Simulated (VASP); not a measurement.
Input:

```
CELL_PARAMETERS angstrom
      3.40972    -2.02168    -0.10032
      3.40972     2.02168    -0.10032
      2.30876     0.00000     3.22380
ATOMIC_POSITIONS crystal
  Sb 0.25011 0.25011 0.25011
  Sb 0.74989 0.74989 0.74989
```

All values below come from PBE GGA, VASP's PBE PAW potentials (set 64) (plane waves; VASP). Numerical set-up: 500 eV cut-off, 11×11×11 Γ-centred mesh, first-order Methfessel-Paxton smearing of 0.10 eV, potentials Sb.

Energy and stress use the plane-wave basis of the starting cell.

Q: The ions, cell shape and volume at an external pressure of 45.0 GPa are relaxed. Predict the relaxed structure.

A: 
```
CELL_PARAMETERS angstrom
      2.28804    -2.39233    -0.69541
      2.28804     2.39233    -0.69541
      0.98298     0.00000     3.23749
ATOMIC_POSITIONS crystal
  Sb 0.25001 0.25001 0.25001
  Sb 0.74999 0.74999 0.74999
```
Space group Im-3m (229), at a tolerance of 0.03 Å.

Q: How do energy and volume change from the first to the last step?

A: The energy (σ→0) changes by +444.5 meV/atom and the volume by -14.7 %, in 35 ionic steps.

| step | E(σ→0) (eV) | max force (eV/Å) | pressure (GPa) | volume (Å³) |
|---|---|---|---|---|
| 1 | -7.1394 | 0.007 | 29.92 | 45.38 |
| 2 | -1.5284 | 0.022 | 137.98 | 32.75 |
| 3 | -6.4801 | 0.011 | 43.05 | 42.46 |
| 4 | -6.4039 | 0.011 | 44.52 | 42.18 |
| 5 | -6.3788 | 0.011 | 45.01 | 42.09 |
| 6 | -6.3786 | 0.006 | 45.02 | 42.09 |
| 7 | -6.3777 | 0.011 | 45.04 | 42.08 |
| 8 | -6.3762 | 0.046 | 45.06 | 42.07 |
| 9 | -6.3702 | 0.121 | 45.05 | 42.02 |
| 10 | -6.3505 | 0.281 | 44.67 | 41.84 |
| 11 | -6.3248 | 0.543 | 43.77 | 41.20 |
| 12 | -5.9183 | 0.454 | 49.36 | 38.57 |
| 13 | 29.1810 | 56.989 | 456.25 | 27.24 |
| 14 | -5.9283 | 0.014 | 49.32 | 38.43 |
| 15 | -3.4361 | 2.296 | 94.61 | 33.88 |
| 16 | -5.8472 | 0.053 | 51.53 | 37.91 |
| 17 | -5.3324 | 0.273 | 64.60 | 36.08 |
| 18 | -5.6831 | 0.033 | 56.89 | 37.02 |
| 19 | -5.5719 | 0.106 | 59.85 | 36.63 |
| 20 | -5.4874 | 0.164 | 61.64 | 36.41 |
| 21 | -5.5234 | 0.161 | 60.88 | 36.50 |
| 22 | -5.6292 | 0.151 | 58.64 | 36.79 |
| 23 | -5.8304 | 0.134 | 54.27 | 37.36 |
| 24 | -6.1936 | 0.105 | 46.21 | 38.52 |
| 25 | -6.2480 | 0.100 | 45.02 | 38.71 |

The compound is Sb in the a7 structure. This run relaxes it under an external pressure of 45 GPa. Symmetry was kept, so distortions that lower it aren't found.
